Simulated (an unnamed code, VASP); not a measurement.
# InGaAs2: VASP beside the unnamed code, part 2 of 3

Aim: how closely do two programs agree when they are given the same cell, functional and k mesh? The cell is generated by rule, not measured, and may not be a known phase. The cell is taken from a series of runs on this material, whose earlier steps may have relaxed, scaled, displaced or heated it; both programs get it as it stands.

VASP 6.6.1 and the unnamed code.

So far: Starting point; VASP: relaxation of cell and atoms, LDA, pair 1.

### Step 2. VASP: relaxation of cell and atoms, LDA, pair 1 (continued)

Level of this step: LDA; plane waves and PAW (In_d, As, Ga_d); invented cell (VASP).

Numbers of over 12 decimals in the logs are rounded to 6 here.

Parts of OUTCAR (step 2):

```text
ion  position               nearest neighbor table
   1  0.000  0.000  0.000-   2 2.59   3 2.59   2 2.59   3 2.59
   2  0.500  0.000  0.270-   4 2.45   4 2.45   1 2.59   1 2.59
   3  0.000  0.500  0.730-   4 2.45   4 2.45   1 2.59   1 2.59
   4  0.500  0.500  0.500-   3 2.45   2 2.45   3 2.45   2 2.45

  LATTYP: Found a simple tetragonal cell.
 ALAT       =     4.0998410000
 C/A-ratio  =     1.4269292395

 Subroutine GETGRP returns: Found  8 space group operations
 (whereof  8 operations were pure point group operations)

The static configuration has the point symmetry D_2d.

   k-points           NKPTS =    320   k-points in BZ     NKDIM =    320   number of bands    NBANDS=     24

   dimension x,y,z NGX =    30 NGY =   30 NGZ =   48
   dimension x,y,z NGXF=    60 NGYF=   60 NGZF=   96

   ENCUT  =  500.0 eV  36.75 Ry    6.06 a.u.   7.47  7.47 10.67*2*pi/ulx,y,z

   NELECT =      36.0000    total number of electrons

 k-points in reciprocal lattice and weights: Points of the shifted mesh
   0.06250000  0.06250000  0.10000000       0.003
   0.06250000  0.06250000  0.30000000       0.003
   0.06250000  0.06250000  0.50000000       0.003
   0.06250000  0.06250000  0.70000000       0.003
   0.06250000  0.06250000  0.90000000       0.003
   0.06250000  0.18750000  0.10000000       0.003
   0.06250000  0.18750000  0.30000000       0.003
   0.06250000  0.18750000  0.50000000       0.003
   0.06250000  0.18750000  0.70000000       0.003
[...]
0.93750000  0.93750000  0.70000000       0.003
   0.93750000  0.93750000  0.90000000       0.003

 average (electrostatic) potential at core
       1 -96.1708       2 -53.2582       3 -53.2582       4 -67.1093

 E-fermi :   4.7210

 k-point     1 :       0.0625    0.0625    0.1000
  band No.  band energies     occupation
    ...
     14       1.5530      2.00000
     15       1.6284      2.00000
     16       2.9019      2.00000
     17       4.0286      2.00000
     18       4.1773      2.00000
     19       5.3356      0.00000
     20       5.9739      0.00000
     21       6.4564      0.00000
     22       7.9855      0.00000
     23       8.2288      0.00000
    ...

 k-point     2 :       0.0625    0.0625    0.3000
  band No.  band energies     occupation
    ...
     14       1.4061      2.00000
     15       1.9498      2.00000
     16       2.0033      2.00000
     17       3.3601      2.00000
     18       3.7209      2.00000
     19       6.0904      0.00000
     20       6.2602      0.00000
     21       6.9685      0.00000
     22       7.6218      0.00000
     23       9.0838      0.00000
    ...

 k-point     3 :       0.0625    0.0625    0.5000
  band No.  band energies     occupation
    ...
     14       0.1303      2.00000
     15       2.2936      2.00000
     16       2.3216      2.00000
     17       2.9733      2.00000
     18       3.0123      2.00000
     19       6.4099      0.00000
     20       6.4991      0.00000
     21       7.2737      0.00000
     22       7.6288      0.00000
     23       9.9125      0.00000
    ...

  Total        0.0079070      0.0079070      0.0071041      0.0000000      0.0000000      0.0000000
  in kB        0.1284098      0.1284098      0.1153705      0.0000000      0.0000000      0.0000000
  external PRESSURE =       0.1240634 kB  Pullay stress =       0.0000000 kB

  energy-cutoff  :      500.00
  volume of cell :       98.66
      direct lattice vectors                 reciprocal lattice vectors
     4.104344682  0.000000000  0.000000000     0.243644254  0.000000000  0.000000000
     0.000000000  4.104344682  0.000000000     0.000000000  0.243644254  0.000000000
     0.000000000  0.000000000  5.856490058     0.000000000  0.000000000  0.170750738

 POSITION                                       TOTAL-FORCE (eV/Angst)
 -----------------------------------------------------------------------------------
      0.00000      0.00000      0.00000         0.000000      0.000000      0.000000
      2.05217      0.00000      1.58009         0.000000      0.000000     -0.002057
      0.00000      2.05217      4.27640         0.000000      0.000000      0.002057
      2.05217      2.05217      2.92825         0.000000      0.000000      0.000000
 -----------------------------------------------------------------------------------
    total drift:                               -0.000282     -0.000282     -0.000193

  FREE ENERGIE OF THE ION-ELECTRON SYSTEM (eV)
  ---------------------------------------------------
  free  energy   TOTEN  =       -18.5953802144 eV

  energy  without entropy=      -18.5953802144  energy(sigma->0) =      -18.59538021

 reached required accuracy - stopping structural energy minimisation

 total charge
# of ion       s       p       d       tot
------------------------------------------
    1        0.867   0.790   9.887  11.544
    2        1.224   1.585   0.027   2.837
    3        1.224   1.585   0.027   2.837
    4        0.895   0.781   9.994  11.671
--------------------------------------------------
tot          4.210   4.741  19.936  28.887

[... 3 further parts left out ...]
```

CONTCAR:

```
InGaAs2
   1.00000000000000
     4.1043446816972669    0.0000000000000000    0.0000000000000000
     0.0000000000000000    4.1043446816972669    0.0000000000000000
     0.0000000000000000    0.0000000000000000    5.8564900577591441
  In              As              Ga
     1     2     1
Direct
     0.0000000000000000    0.0000000000000000    0.0000000000000000
     0.5000001220000030    0.0000000000000000    0.2698023237843560
     0.0000000000000000    0.5000001220000030    0.7301976762156439
     0.5000001220000030    0.5000001220000030    0.5000000854999982
```

The gap is read on the k-mesh alone, so it is an upper bound where the band edges lie off the mesh. The run keeps the 8 symmetry operations of its start, so it cannot find a distortion of lower symmetry.

### Step 3. The unnamed code: relaxation of cell and atoms, LDA, pair 1

The unnamed code runs on its PAW soft_1 files.

The same cell, functional (in two slightly different forms) and mesh now go to the unnamed code, which takes its cutoff from its data sets.

Contents of input.yaml:

```yaml
crystal:
  lattice:
    - [4.0998413421, 0.0, 0.0]
    - [0.0, 4.0998413421, 0.0]
    - [0.0, 0.0, 5.850183291]
  atoms:
    - { symbol: In, position: [0.0, 0.0, 0.0] }
    - { symbol: As, position: [0.5, 0.0, 0.2698602301] }
    - { symbol: Ga, position: [0.5, 0.5, 0.5] }
    - { symbol: As, position: [0.0, 0.5, 0.7301397699] }
kpoints:
  mp_grid: { grid: [8, 8, 5], shift: [0.5, 0.5, 0.5] }
hamiltonian:
  xc: lda
  pseudopotentials: { kind: paw, paw: { folder: soft_1 }, xc_functional: pbe }
scf:
  occupations: { method: fixed }
output:
  forces: true
  stress: true
  eigenvalues: true
relax:
  adjacent_minimum: "off"
  f_tol: 0.001
  max_steps: 60
  cell: { stress_tol: 0.01 }
```

Run with:

```sh
dft run input.yaml --threads 4 --pin off --max-ram 16384MiB --backend cpu --events-out ev --progress --plain --runs-dir out
```

Output:

```text
Engine: dft, aarch64-unknown-linux-gnu
Pseudopotentials: kind: paw
Pseudopotential: In, paw, valence charge 13, recommended cutoff 420 eV (normal), soft_1/In.paw
Pseudopotential: As, paw, valence charge 15, recommended cutoff 420 eV (normal), soft_1/As.paw
Pseudopotential: Ga, paw, valence charge 13, recommended cutoff 420 eV (normal), soft_1/Ga.paw
Functional definition: SPW92
  exchange = slater_x
  correlation = pw_c
Crystal: 4 atoms, lattice volume = 98.334 Å³
Basis set: ecut = 420 eV, 1907 PW (Γ)
Bands: 34, of which v1, the nominal top of the filled ones, is band 28 counted from 1 (27 counted from 0)
Symmetry: 8 space group operations
Space group: P-4m2 (ITA 115), of the structure as read, at distance tolerance 4.6e-5 Å
k-points: 30 of 320 (time reversal used)
Non-local potential: In, projectors of the file, l = 0: 2, l = 1: 2, l = 2: 2, l = 3: 1
Non-local potential: As, projectors of the file, l = 0: 2, l = 1: 2, l = 2: 3, l = 3: 1
Non-local potential: Ga, projectors of the file, l = 0: 2, l = 1: 2, l = 2: 3, l = 3: 1
PAW form: soft (Blöchl's): semilocal exchange-correlation on the pseudo side does not see the compensation charge
PAW frozen core: In, regenerated for the run's functional, and the local potential with it (the file was generated under x = pbe(κ = 0.804, μ = 0.219515), c = pbe(β = 0.066725))
PAW frozen core: As, regenerated for the run's functional, and the local potential with it (the file was generated under x = pbe(κ = 0.804, μ = 0.219515), c = pbe(β = 0.066725))
PAW frozen core: Ga, regenerated for the run's functional, and the local potential with it (the file was generated under x = pbe(κ = 0.804, μ = 0.219515), c = pbe(β = 0.066725))
PAW one-centre angular grid: In, 590 points (default); XC on 64 Gauss nodes
PAW one-centre angular grid: As, 590 points (default); XC on 64 Gauss nodes
PAW one-centre angular grid: Ga, 590 points (default); XC on 64 Gauss nodes
Initial density: superposition of atomic densities (chi_scale 0.1, normalization cell, long waves kept (reshape's long-wave potential 0.01 eV rms))
Initial wavefunctions: pseudopotential atomic-orbital guess
Functional: x = slater, c = lda
SCF iter   1: F=—  HF=-18712.802863 eV  |F-HF|=—  |Δ(HF+E_count)|=         —  Δρ=3.50e-2  dr2=8.56e-1  ethr=3.10e-3  ⟨swp⟩=5.0  Hψ=3607  notcnv=0  defer=118
preconditioner: auto → Resta (q_TF=auto, 2.484 Å⁻¹)  ε∞=3.4  [insulator: Δε(μ)=1.219 eV  Ē_g=14.486 eV  n_scr=28 (ndim 8)  ℏωp=22.5 eV  f_vac=0.003  ε∞_Penn≈3.4]
SCF iter   2: F=—  HF=-18712.623848 eV  |F-HF|=—  |Δ(HF+E_count)|=   1.79e-1  Δρ=1.93e-2  dr2=2.93e-1  ethr=1.53e-3  ⟨swp⟩=2.0  Hψ=1320  notcnv=0  defer=120
SCF iter   3: F=—  HF=-18712.534136 eV  |F-HF|=—  |Δ(HF+E_count)|=   8.97e-2  Δρ=2.26e-3  dr2=5.89e-3  ethr=5.24e-4  ⟨swp⟩=2.0  Hψ=1213  notcnv=0  defer=117
SCF iter   4: F=—  HF=-18712.533182 eV  |F-HF|=—  |Δ(HF+E_count)|=   9.53e-4  Δρ=1.62e-3  dr2=1.84e-3  ethr=1.05e-5  ⟨swp⟩=3.0  Hψ=1619  notcnv=0  defer=120
SCF iter   5: F=—  HF=-18712.532595 eV  |F-HF|=—  |Δ(HF+E_count)|=   5.87e-4  Δρ=6.60e-4  dr2=4.62e-4  ethr=3.28e-6  ⟨swp⟩=2.0  Hψ=1568  notcnv=0  defer=120
SCF iter   6: F=—  HF=-18712.532567 eV  |F-HF|=—  |Δ(HF+E_count)|=   2.83e-5  Δρ=2.17e-4  dr2=3.76e-5  ethr=8.26e-7  ⟨swp⟩=2.0  Hψ=1353  notcnv=0  defer=99
SCF iter   7: F=—  HF=-18712.532565 eV  |F-HF|=—  |Δ(HF+E_count)|=   1.54e-6  Δρ=3.27e-5  dr2=1.14e-6  ethr=6.71e-8  ⟨swp⟩=2.2  Hψ=1503  notcnv=0  defer=52
SCF iter   8: F=—  HF=-18712.532566 eV  |F-HF|=—  |Δ(HF+E_count)|=   3.83e-7  Δρ=8.51e-6  dr2=5.74e-8  ethr=1.79e-10  ⟨swp⟩=9.1  Hψ=6163  notcnv=0
SCF iter   9: F=-18712.532566 eV  HF=-18712.532566 eV  |F-HF|=2.89e-9  |Δ(HF+E_count)|=   1.71e-8  Δρ=4.24e-6  dr2=1.15e-8  ethr=1.02e-10  ⟨swp⟩=4.3  Hψ=3682  notcnv=0
SCF 1 converged in 9 iterations: F = -18712.532566 eV  dr2 = 1.15e-8
  greatest PAW one-centre occupation: 0.999 electrons in one spin orbital (limit 2), on the As atom at site 3 (counted from 0), in its partial waves of l = 2
relax step   1: F+E_penalty+E_count = -18712.53256579 eV  Δ(F+E_penalty+E_count) = +0.000e0 eV  max|allowed force component| = 9.238e-5 eV/Å  Δτ_max = 0.0000 Å  P = -0.001 GPa  Ω = 98.334 Å³  (9 SCF iters, dr2 threshold 1.00e-7 eV, accepted)
Initial density: handed on by an earlier stage of this run
Initial wavefunctions: pseudopotential atomic-orbital guess (no wavefunctions were taken with the density)
iter 1 solved again at ethr=1.67e-7 eV; its pass at ethr=3.10e-3 eV (dr2=9.33e-5 eV) is discarded
SCF iter   1: F=—  HF=-18712.532565 eV  |F-HF|=—  |Δ(HF+E_count)|=         —  Δρ=4.00e-6  dr2=1.17e-8  ethr=1.67e-7  ⟨swp⟩=2.1  Hψ=5780  notcnv=0  defer=120
eigensolver tolerance schedule: the retry pair's looser diagonalisation over-reported the residual by 7961.47 of it (diagonalisation noise at 0.75 of the residual, at the tolerance the schedule requests for it); recorded, not acted on — ethr = c·dr2/N_el stays at c = 1.0e-1
preconditioner: auto → Resta (q_TF=auto, 2.484 Å⁻¹)  ε∞=3.5  [insulator: Δε(μ)=1.085 eV  Ē_g=14.335 eV  n_scr=28 (ndim 8)  ℏωp=22.5 eV  f_vac=0.073  ε∞_Penn≈3.5]
SCF iter   2: F=—  HF=-18712.532566 eV  |F-HF|=—  |Δ(HF+E_count)|=   7.86e-7  Δρ=2.37e-6  dr2=4.03e-9  ethr=2.09e-11  ⟨swp⟩=3.0  Hψ=2389  notcnv=0  defer=105
SCF iter   3: F=—  HF=-18712.532566 eV  |F-HF|=—  |Δ(HF+E_count)|=   2.16e-9  Δρ=6.41e-7  dr2=5.39e-10  ethr=7.19e-12  ⟨swp⟩=2.0  Hψ=1482  notcnv=0  defer=105
SCF iter   4: F=—  HF=-18712.532566 eV  |F-HF|=—  |Δ(HF+E_count)|=  1.82e-10  Δρ=3.39e-7  dr2=1.05e-10  ethr=1.00e-12  ⟨swp⟩=2.9  Hψ=1833  notcnv=0  defer=105
SCF iter   5: F=—  HF=-18712.532566 eV  |F-HF|=—  |Δ(HF+E_count)|=  2.55e-11  Δρ=1.76e-7  dr2=2.00e-11  ethr=1.00e-12  ⟨swp⟩=1.7  Hψ=1364  notcnv=0  defer=105
SCF iter   6: F=—  HF=-18712.532566 eV  |F-HF|=—  |Δ(HF+E_count)|=  1.09e-11  Δρ=6.51e-8  dr2=1.92e-12  ethr=1.00e-12  ⟨swp⟩=1.0  Hψ=968  notcnv=0  defer=105
SCF iter   7: F=-18712.532566 eV  HF=-18712.532566 eV  |F-HF|=0.00e0  |Δ(HF+E_count)|=  3.64e-12  Δρ=1.12e-8  dr2=1.57e-13  ethr=1.00e-12  ⟨swp⟩=10.8  Hψ=5629  notcnv=0
SCF 2 converged in 7 iterations: F = -18712.532566 eV  dr2 = 1.57e-13
relax step   2: F+E_penalty+E_count = -18712.53256579 eV  Δ(F+E_penalty+E_count) = -1.943e-9 eV  max|allowed force component| = 8.094e-5 eV/Å  Δτ_max = 0.0000 Å  P = -0.001 GPa  Ω = 98.334 Å³  stress off target by 1.56e-3 GPa  SCF on the basis re-selected at this cell (its energy is not comparable with the rows above)  (7 SCF iters)
basis re-selected at this cell: Δ(F+E_penalty+E_count) = -1.943e-9 eV, ΔP = -0.000 GPa vs the last step (what re-selecting the basis moved, of the pressure what is left beyond the Pulay correction that the steps carried, after the strain that the cell walked since its last selection, with what the two solves' SCF thresholds leave and, on support functions, any second-order correction that the steps lacked; it is no m [...]
SCF converged after 7 iterations
Free energy (F): -18712.532566 eV
Harris-Foulkes:  -18712.532566 eV  (|F-HF|=0.00e0)
Internal energy: -18712.532566 eV  (E = F + TS)
E sigma→0 (E₀):  -18712.532566 eV
Fermi energy:    7.657561 eV
--- Per-component energies (eV) ---
  E_band       = -645.234759
  E_kinetic    = 529.997357
  E_local      = -7138.085675  (includes V_loc(G=0)·N_el)
  E_nonlocal   = -540.766822
  E_hartree    = 3862.178944
  E_xc         = -346.240597
  E_vxc        = -295.881195  (∫ρ·V_xc dr)
  E_paw        = -9849.260793  (= ΣΔE_a)
  E_vpaw       = -924.856160  (= ΣTr[D̂ρ^β])
  E_aug_tail   = -0.000144  (compensation charges beyond the density's cutoff)
  E_ewald      = -5236.518310
  E_core_change = 6.163474  (= ΣΔE_core)
  E_smearing   = -0.000000  (= −TS)
  E_closure    = 0.000000  (closes the sum)
  Σ components = -18712.532566   (vs F -18712.532566, Δ=0.00e0)
--- Forces (eV/Å), atoms counted from 1 ---
  atom   1  In     0.00000000     0.00000000     0.00000000
  atom   2  As    -0.00000000     0.00000000    -0.00008094
  atom   3  Ga     0.00000000     0.00000000     0.00000000
  atom   4  As    -0.00000000     0.00000000     0.00008094
  max |Σ_I F_I| component: 6.68e-17 eV/Å
--- Stress (GPa, compression-positive) ---
       -0.001560       0.000000      -0.000000
        0.000000      -0.001560       0.000000
       -0.000000       0.000000      -0.000338
  P = ⅓ Tr σ = -0.0012 GPa (-0.012 kbar)
--- Band table (eV; the first three rows and the last of 30) ---
  k-point 0: bands = [... 24 lower, 5.1038, 6.3699, 7.5096, 7.6576, 8.8082, 9.4592, 9.9388, 11.4803, ... 2 higher]
  k-point 1: bands = [... 24 lower, 5.4243, 5.4792, 6.8404, 7.2010, 9.5760, 9.7383, 10.4494, 11.1113, ... 2 higher]
  k-point 2: bands = [... 24 lower, 5.7697, 5.7976, 6.4533, 6.4921, 9.8963, 9.9853, 10.7561, 11.1065, ... 2 higher]
  k-point 29: bands = [... 24 lower, 4.1957, 4.2311, 4.9078, 5.0306, 11.4875, 11.6354, 12.3215, 12.5051, ... 2 higher]
--- Relaxed structure (1 steps of the walk, 1 accepted, 1 SCFs on fresh bases) ---
  F+E_penalty+E_count = -18712.53256579 eV   max|allowed force component| = 8.094e-5 eV/Å   (the final SCF, on the basis selected at the relaxed cell)
  cell:  # Å, volume = 98.3340 Å³
    - [4.0998413421, 0.0, 0.0]
    - [0.0, 4.0998413421, 0.0]
    - [0.0, 0.0, 5.850183291]
  atoms:
    - { symbol: In, position: [0.0, 0.0, 0.0] }
    - { symbol: As, position: [0.5, 0.0, 0.2698602301] }
    - { symbol: Ga, position: [0.5, 0.5, 0.5] }
    - { symbol: As, position: [0.0, 0.5, 0.7301397699] }
```

Wall time 6.8 s (4 threads of Arm Neoverse V1, shared host); peak memory 0.42 GiB.

The column dr2 measures how far the density is from self-consistency, as an energy; F and HF (Harris–Foulkes) agree once it is small.

### Step 4. Comparison

Known differences besides the potentials themselves: the two LDA forms differ slightly; fixed occupations in the unnamed code, narrow Gaussian smearing in VASP; the data sets hold 56 valence electrons in the unnamed code (on its PAW soft_1 files) and 36 in VASP; the cutoff is 420 eV in the unnamed code and 500 eV in VASP; VASP's log shows a relativistic correction to its local exchange, the unnamed code's none; the unnamed code adds a Pulay correction to the stress that steers its cell, VASP none. Total energies have different zeros and are not compared.

The two programs side by side:

```
                                         quantity  unnamed  VASP  difference
                                      volume (Å³)   98.33  98.66     -0.33 %
edge a after relaxation, in the typed setting (Å)   4.100  4.104     -0.11 %
edge c after relaxation, in the typed setting (Å)   5.850  5.856     -0.11 %
```

(Continued in part 3 of 3.)

[Lines on the potential files, build, host, timing and source positions are cut from VASP's logs without a mark.]

[Logs are printed without paths, hosts, clocks, repeated set-up lines and the standing remarks that a program may print on its own settings, such as how far it seeks lower states.]

[Hosts, paths, dates, database ids (printed as entryN), source tags and the programs' standing remarks are cut or masked in the printed files.]

[VASP runs that did not converge can be left out without a line of their own.]
